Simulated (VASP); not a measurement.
# Ti2InC (R-3m) in VASP: single point with r2SCAN

Aim: the single point of Ti2InC with r2SCAN.

All numbers are computed with VASP 6.6.1; they aren't measurements. Logs are shortened: lines on timing, memory, paths and dates and some standing lists are left out, and cuts for length are marked.

## (1) The cell of the first run

Symmetry: R-3m, No. 166, trigonal system. The conventional cell has a = 3.395 Å, b = 3.395 Å, c = 17.921 Å, α = 90.00°, β = 90.00°, γ = 120.00°. Ti (site symmetry 3m) has 3 C at 2.20 Å and 3 Ti at 2.79 Å and 3 In at 2.80 Å within 2.9 Å. Within 3.7 Å of In (site symmetry -3m) lie 6 Ti at 2.80 Å and 6 In at 3.40 Å and 6 C at 3.57 Å. Within 2.9 Å of C (site symmetry -3m) lie 6 Ti at 2.20 Å.

## (2) Single point, r2SCAN

Contents of POSCAR:

```
Ti2InC
1.0
    1.6976106304      0.9801159544      5.9737629969
   -1.6976106304      0.9801159544      5.9737629969
    0.0000000000     -1.9602319090      5.9737629969
Ti In C
2 1 1
Direct
    0.2220000000      0.2220000000      0.2220000000
    0.7780000000      0.7780000000      0.7780000000
    0.0000000000      0.0000000000      0.0000000000
    0.5000000000      0.5000000000      0.5000000000
```

Contents of INCAR.step1:

```
PREC     = Accurate       # precision mode
ENCUT    = 660            # plane-wave cutoff, eV
ISMEAR   = 0              # smearing method
SIGMA    = 0.1            # smearing width, eV
LREAL    = False          # projectors in reciprocal space
LASPH    = True           # aspherical terms in the spheres
NELM     = 120            # most SCF steps
NBANDS   = 28             # bands
GGA      = PE             # functional
ALGO     = Normal         # electronic algorithm
EDIFF    = 1E-5           # SCF threshold, eV
LWAVE    = True           # write WAVECAR
LCHARG   = False          # write CHGCAR
GGA_COMPAT= False
```

Contents of INCAR.step2:

```
PREC     = Accurate       # precision mode
ENCUT    = 660            # plane-wave cutoff, eV
EDIFF    = 1E-6           # SCF threshold, eV
ISMEAR   = 0              # smearing method
SIGMA    = 0.1            # smearing width, eV
LREAL    = False          # projectors in reciprocal space
LASPH    = True           # aspherical terms in the spheres
NELM     = 120            # most SCF steps
ALGO     = Normal         # electronic algorithm
ISIF     = 2              # what is computed and relaxed
LWAVE    = False          # write WAVECAR
LCHARG   = False          # write CHGCAR
METAGGA  = R2SCAN         # meta-GGA
LMIXTAU  = True         
NBANDS   = 28             # bands
ISTART   = 1            
GGA_COMPAT= False
```

Contents of KPOINTS:

```
Automatic mesh
0
Gamma
  6 6 6
```

Potentials or basis: VASP PAW PBE potentials, release 64 (Ti_sv, In_d, C).

The run is started by

```console
cat potpaw_PBE.64/Ti_sv/POTCAR potpaw_PBE.64/In_d/POTCAR potpaw_PBE.64/C/POTCAR > POTCAR
cp INCAR.step1 INCAR
mpirun -np 1 vasp_std > vasp.out
cp INCAR.step2 INCAR
mpirun -np 1 vasp_std > vasp.out
```

OUTCAR:

```text
PREC = Accurate
   ENCUT = 660
   EDIFF = 1E-6
   ISMEAR = 0
   LREAL = False
   LASPH = True
   NELM = 120
   ISIF = 2
   METAGGA = R2SCAN
   ISTART = 1

 ion  position               nearest neighbor table
   1  0.222  0.222  0.222-   4 2.20   4 2.20   4 2.20   2 2.79   2 2.79   2 2.79   3 2.80   3 2.80
                             3 2.80
   2  0.778  0.778  0.778-   4 2.20   4 2.20   4 2.20   1 2.79   1 2.79   1 2.79   3 2.80   3 2.80
                             3 2.80
   3  0.000  0.000  0.000-   2 2.80   2 2.80   1 2.80   1 2.80   2 2.80   1 2.80
   4  0.500  0.500  0.500-   1 2.20   1 2.20   2 2.20   2 2.20   1 2.20   2 2.20

  LATTYP: Found a trigonal (rhomboedric) cell.
 ALAT       =     6.2871578221
 COS(alpha) =     0.8541865978

  Lattice vectors:

 A1 = (   1.6976106304,   0.9801159544,   5.9737629969)
 A2 = (  -1.6976106304,   0.9801159544,   5.9737629969)
 A3 = (   0.0000000000,  -1.9602319090,   5.9737629969)

Analysis of symmetry for initial positions (statically):
=====================================================================
 Subroutine PRICEL returns:
 Original cell was already a primitive cell.

 Routine SETGRP: Setting up the symmetry group for a
 trigonal (rhombohedral) supercell.

 Subroutine GETGRP returns: Found 12 space group operations
 (whereof 12 operations were pure point group operations)
 out of a pool of 12 trial point group operations.

The static configuration has the point symmetry D_3d.

Analysis of symmetry for dynamics (positions and initial velocities):
=====================================================================
 Subroutine PRICEL returns:
 Original cell was already a primitive cell.

 Routine SETGRP: Setting up the symmetry group for a
 trigonal (rhombohedral) supercell.

 Subroutine GETGRP returns: Found 12 space group operations
 (whereof 12 operations were pure point group operations)
 out of a pool of 12 trial point group operations.

The dynamic configuration has the point symmetry D_3d.

 Subroutine INISYM returns: Found 12 space group operations
 (whereof 12 operations are pure point group operations),
 and found     1 'primitive' translations

----------------------------------------------------------------------------------------

                                     Primitive cell

  volume of cell :      59.6369

  direct lattice vectors                    reciprocal lattice vectors
     1.697610630  0.980115954  5.973762997     0.294531615  0.170047907  0.055799558
    -1.697610630  0.980115954  5.973762997    -0.294531615  0.170047907  0.055799558
     0.000000000 -1.960231909  5.973762997     0.000000000 -0.340095814  0.055799558

  length of vectors
     6.287157822  6.287157822  6.287157822     0.344642936  0.344642936  0.344642936

  position of ions in fractional coordinates (direct lattice)
     0.222000000  0.222000000  0.222000000
     0.778000000  0.778000000  0.778000000
     0.000000000  0.000000000  0.000000000
     0.500000000  0.500000000  0.500000000

  ion indices of the primitive-cell ions
   primitive index   ion index
                 1           1
                 2           2
                 3           3
                 4           4

----------------------------------------------------------------------------------------

 KPOINTS: Automatic mesh

Automatic generation of k-mesh.
 Grid dimensions read from file:
 generate k-points for:    6    6    6

 Generating k-lattice:

  Cartesian coordinates                     Fractional coordinates (reciprocal lattice)
     0.049088602  0.028341318  0.009299926     0.166666667  0.000000000 -0.000000000
    -0.049088602  0.028341318  0.009299926     0.000000000  0.166666667 -0.000000000
     0.000000000 -0.056682636  0.009299926    -0.000000000 -0.000000000  0.166666667

  Length of vectors
     0.057440489  0.057440489  0.057440489

  Shift w.r.t. Gamma in fractional coordinates (k-lattice)
     0.000000000  0.000000000  0.000000000

 Subroutine IBZKPT returns following result:
 ===========================================

 Found     32 irreducible k-points:

 Following reciprocal coordinates:
            Coordinates               Weight
  0.000000  0.000000  0.000000      1.000000
  0.166667  0.000000  0.000000      6.000000
  0.333333  0.000000  0.000000      6.000000
  0.500000  0.000000  0.000000      3.000000
  0.166667  0.166667  0.000000      6.000000
  0.333333  0.166667 -0.000000     12.000000
[... 16 lines left out ...]
  0.500000  0.500000  0.166667      6.000000
 -0.333333  0.500000  0.166667     12.000000
 [... further k-points ...]
   k-points           NKPTS =     32   k-points in BZ     NKDIM =     32   number of bands    NBANDS=     28
   number of dos      NEDOS =    301   number of ions     NIONS =      4
   total plane-waves  NPLWV = 157464
   dimension x,y,z NGX =    54 NGY =   54 NGZ =   54
   dimension x,y,z NGXF=   108 NGYF=  108 NGZF=  108
   ions per type =               2   1   1
   NGX,Y,Z   is equivalent  to a cutoff of  14.28, 14.28, 14.28 a.u.
   NGXF,Y,Z  is equivalent  to a cutoff of  28.56, 28.56, 28.56 a.u.
 SYSTEM =  unknown system
   PREC   = accura    normal or accurate (medium, high low for compatibility)
   ISTART =      1    job   : 0-new  1-cont  2-samecut
   ICHARG =      0    charge: 1-file 2-atom 10-const
   ISPIN  =      1    spin polarized calculation?
   LNONCOLLINEAR =      F non collinear calculations
   LSORBIT =      F    spin-orbit coupling
   LASPH  =      T    aspherical Exc in radial PAW
   ENCUT  =  660.0 eV  48.51 Ry    6.96 a.u.  13.17 13.17 13.17*2*pi/ulx,y,z
   NELM   =    120;   NELMIN=  2; NELMDL=  0     # of ELM steps
   EDIFF  = 0.1E-05   stopping-criterion for ELM
   LREAL  =      F    real-space projection
   EDIFFG = 0.1E-04   stopping-criterion for IOM
   NSW    =      0    number of steps for IOM
   IBRION =     -1    ionic relax: 0-MD 1-quasi-New 2-CG
   NFREE  =      0    steps in history (QN), initial steepest desc. (CG)
   ISIF   =      2    stress and relaxation
   ISYM   =      2    0-nonsym 1-usesym 2-fastsym
   POTIM  = 0.5000    time-step for ionic-motion
   TEBEG  =    0.0;   TEEND  =   0.0 temperature during run
   PSTRESS=    0.0 pullay stress
   NELECT =      41.0000    total number of electrons
   NUPDOWN=      -1.0000    fix difference up-down
   EMIN   =  10.00;   EMAX   =-10.00  energy-range for DOS
   EFERMI =   0.00;   METHOD = LEGACY
   ISMEAR =     0;   SIGMA  =   0.10  broadening in eV -4-tet -1-fermi 0-gaus
   EFERMI_NEDOS =   21; number of points for ismear=-14 and -15
   IALGO  =     38    algorithm
   IMIX   =      4    mixing-type and parameters
     AMIX     =   0.40;   BMIX     =  1.00
     AMIX_MAG =   1.60;   BMIX_MAG =  1.00
  volume/ion in A,a.u.               =      14.91       100.61
  Fermi-wavevector in a.u.,A,eV,Ry     =   1.444878  2.730424 28.404509  2.087673
  Thomas-Fermi vector in A             =   2.563123
   LORBIT       =      0    0 simple, 1 ext, 2 COOP (PROOUT), +10 PAW based schemes
   METAGGA = R2SCAN    functional components
   LHFCALC =     F    Hartree Fock is set to
   AEXX    =    0.0000 exact exchange contribution
   IVDW    =     0    specifies the selected vdW correction
   LEPSILON=     F    determine dielectric tensor
   LRPA    =     F    only Hartree local field effects (RPA)
 non-spin polarized calculation
 Gauss-broadening in eV      SIGMA  =   0.10
  energy-cutoff  :      660.00
  volume of cell :       59.64
 maximum number of plane-waves:      2316
 NGX is ok and might be reduce to    54
   NGX = 27   NGY = 27   NGZ = 27

 number of electron      40.9999999 magnetization

 Free energy of the ion-electron system (eV)
  ---------------------------------------------------
  ext. energy  EPLUGINS =         0.00000000
  ---------------------------------------------------
  free energy    TOTEN  =       -60.01115071 eV

  energy without entropy =      -59.99200945  energy(sigma->0) =      -60.00158008

 E-fermi :   9.0568     XC(G=0): -12.6868

 val. band max:        9.0370372638   @ k =  -0.3333   0.3333   0.3333
 cond. band min:       9.0575771682   @ k =  -0.1667   0.1667   0.0000
 fundamental gap:      0.0205399044
 Fermi energy:         9.0568330415

 k-point     1 :       0.0000    0.0000    0.0000
  band No.  band energies     occupation
      1     -50.1179      2.00000
      2     -50.0138      2.00000
      3     -25.5751      2.00000
      4     -25.2664      2.00000
      5     -25.2664      2.00000
      6     -25.1903      2.00000
[... 20 lines left out ...]
     27      13.2674      0.00000
     28      14.5868      0.00000

 k-point     2 :       0.1667    0.0000    0.0000
  band No.  band energies     occupation
      1     -50.1083      2.00000
      2     -50.0165      2.00000
      3     -25.5644      2.00000
      4     -25.3412      2.00000
      5     -25.2880      2.00000
      6     -25.1793      2.00000
[... 20 lines left out ...]
     27      13.7677      0.00000
     28      14.5074      0.00000

 k-point     3 :       0.3333    0.0000    0.0000
  band No.  band energies     occupation
      1     -50.0855      2.00000
      2     -50.0255      2.00000
      3     -25.5467      2.00000
      4     -25.4525      2.00000
      5     -25.3258      2.00000
      6     -25.2038      2.00000
[... 20 lines left out ...]
     27      12.8568      0.00000
     28      13.3080      0.00000

 k-point     4 :       0.5000    0.0000    0.0000
  band No.  band energies     occupation
      1     -50.0694      2.00000
      2     -50.0348      2.00000
      3     -25.5244      2.00000
      4     -25.5210      2.00000
      5     -25.3431      2.00000
      6     -25.1924      2.00000
[... 20 lines left out ...]
     27      12.5483      0.00000
     28      13.2826      0.00000

 k-point     5 :       0.1667    0.1667    0.0000
  band No.  band energies     occupation
      1     -50.1083      2.00000
      2     -50.0165      2.00000
      3     -25.5639      2.00000
      4     -25.3418      2.00000
      5     -25.2880      2.00000
      6     -25.1778      2.00000
[... 20 lines left out ...]
     27      13.6749      0.00000
     28      14.2996      0.00000

 k-point     6 :       0.3333    0.1667   -0.0000
  band No.  band energies     occupation
      1     -50.0919      2.00000
      2     -50.0226      2.00000
      3     -25.5498      2.00000
      4     -25.4117      2.00000
      5     -25.3412      2.00000
      6     -25.1776      2.00000
[... 463 lines left out ...]
      5     -25.3839      2.00000
      6     -25.1848      2.00000
[... 20 lines left out ...]
     27      12.6088      0.00000
     28      13.4870      0.00000

 k-point    22 :      -0.1667    0.3333    0.1667
  band No.  band energies     occupation
      1     -50.0694      2.00000
      2     -50.0348      2.00000
      3     -25.5296      2.00000
      4     -25.4852      2.00000
      5     -25.3838      2.00000
      6     -25.1858      2.00000
[... 20 lines left out ...]
     27      12.5377      0.00000
     28      12.8756      0.00000

 k-point    23 :       0.5000    0.5000    0.1667
  band No.  band energies     occupation
      1     -50.0855      2.00000
      2     -50.0256      2.00000
      3     -25.5463      2.00000
      4     -25.4565      2.00000
      5     -25.3251      2.00000
      6     -25.2004      2.00000
[... 20 lines left out ...]
     27      13.1222      0.00000
     28      13.3462      0.00000

 k-point    24 :      -0.3333    0.5000    0.1667
  band No.  band energies     occupation
      1     -50.0694      2.00000
      2     -50.0348      2.00000
      3     -25.5301      2.00000
      4     -25.4870      2.00000
      5     -25.3837      2.00000
      6     -25.1842      2.00000
[... 20 lines left out ...]
     27      12.4527      0.00000
     28      13.4727      0.00000

 [... further k-points ...]

------------------------ aborting loop because EDIFF is reached ----------------------------------------

  FORCE on cell =-STRESS in cart. coord.  units (eV):
  Direction    XX          YY          ZZ          XY          YZ          ZX
  --------------------------------------------------------------------------------------
  -------------------------------------------------------------------------------------
  Total       -3.6873798     -3.6873798      9.3747732      0.0000000     -0.0000000      0.0000000
  in kB      -99.0635012    -99.0635012    251.8584737      0.0000000     -0.0000000      0.0000000
  external PRESSURE =      17.9104904 kB  Pullay stress =       0.0000000 kB

 VOLUME and BASIS-vectors are now :
 -----------------------------------------------------------------------------
  energy-cutoff  :      660.00
  volume of cell :       59.64
      direct lattice vectors                 reciprocal lattice vectors
     1.697610630  0.980115954  5.973762997     0.294531615  0.170047907  0.055799558
    -1.697610630  0.980115954  5.973762997    -0.294531615  0.170047907  0.055799558
     0.000000000 -1.960231909  5.973762997     0.000000000 -0.340095814  0.055799558

 POSITION                                       TOTAL-FORCE (eV/Angst)
 -----------------------------------------------------------------------------------
      0.00000     -0.00000      3.97853         0.000000      0.000000     -0.268419
      0.00000     -0.00000     13.94276         0.000000     -0.000000      0.268419
      0.00000      0.00000      0.00000         0.000000      0.000000     -0.000000
      0.00000     -0.00000      8.96064        -0.000000     -0.000000     -0.000000
 -----------------------------------------------------------------------------------
    total drift:                               -0.000000     -0.000000      0.000000

  FREE ENERGIE OF THE ION-ELECTRON SYSTEM (eV)
  ---------------------------------------------------
  free  energy   TOTEN  =       -60.0111507125 eV

  energy  without entropy=      -59.9920094533  energy(sigma->0) =      -60.00158008
```

Wall time 13 min (1 thread of Intel Xeon Platinum 8375C at 2.90GHz (Ice Lake), shared host); peak memory 0.47 GiB.

Results:

| Quantity | Value |
| --- | --- |
| Free energy | -60.0112 eV |
| Pressure | 1.8 GPa |
| Largest force | 0.268 eV/Å |
| Band gap on the k mesh | zero (an odd number of electrons rules out a gap without spin polarisation) |

Forces in eV/Å, atoms in the order of the input:
```
Ti   0.000  0.000 -0.268
Ti   0.000  0.000  0.268
In   0.000  0.000  0.000
C    0.000  0.000  0.000
```

Stress tensor (GPa, compression positive):
```
-9.91  0.00  0.00
 0.00 -9.91  0.00
 0.00  0.00 25.19
```

Levels at points of the mesh, in eV from the Fermi level:
| k point | band 19 | band 20 | band 21 | band 22 | band 23 | band 24 |
| --- | --- | --- | --- | --- | --- | --- |
| (0.00, 0.00, 0.00) | 0.24 | 0.28 | 0.28 | 1.83 | 1.83 | 1.95 |
| (0.50, 0.00, 0.00) | -2.13 | -1.59 | -0.22 | 1.18 | 1.83 | 1.99 |
| (0.50, 0.50, 0.00) | -1.57 | -1.01 | -0.46 | 1.51 | 1.92 | 2.13 |
| (0.50, 0.50, 0.50) | -1.14 | 0.28 | 0.28 | 1.43 | 1.43 | 1.78 |

Caveat: the k points lie up to 0.36 Å⁻¹ apart, too coarse for converged energies and pressures of a metal; the PAW data sets were made with another functional, which shifts forces and pressure a little; spin-orbit coupling is left out, which moves the levels of the heavy elements.

The gap in the log of VASP goes by the Fermi energy; the results here count the filled bands.